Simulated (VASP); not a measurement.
```yaml
crystal:
  lattice:
    - [0.00000, 3.26651, 3.25270]
    - [3.25905, 0.00000, 3.25270]
    - [3.25905, 3.26651, 0.00000]
  atoms:
    - { symbol: Sn, position: [0.00000, 0.00000, 0.00000] }
    - { symbol: Sn, position: [0.23661, 0.26339, 0.26339] }
```

Computed with PBE GGA, VASP's PBE PAW potentials (set 64) (plane waves; VASP). Numerical set-up: 400 eV cut-off, 6×6×6 Γ-centred mesh, Gaussian smearing of 0.050 eV, potentials Sn_d.

Unless said otherwise, spin-orbit coupling is left out, though it shifts the bands of the heavy elements here.

What does the run give for the energy per atom (σ→0), pressure, largest force, band gap (on the k-mesh) with the smallest direct gap where there is one?

```
Quantity                                                    Result
------------------------  ----------------------------------------
band gap (on the k-mesh)  none (metal, semimetal or under 0.01 eV)
energy per atom (σ→0)                       -366.4 kJ/mol of atoms
pressure                                                  2.70 GPa
largest force                                           0.665 eV/Å
```

Only differences to runs with the same potentials and settings are physical.

The compound is Sn in the diamond structure, grey tin, stable below 13 °C. The cell was not relaxed at this level, atoms are displaced from their ideal sites.
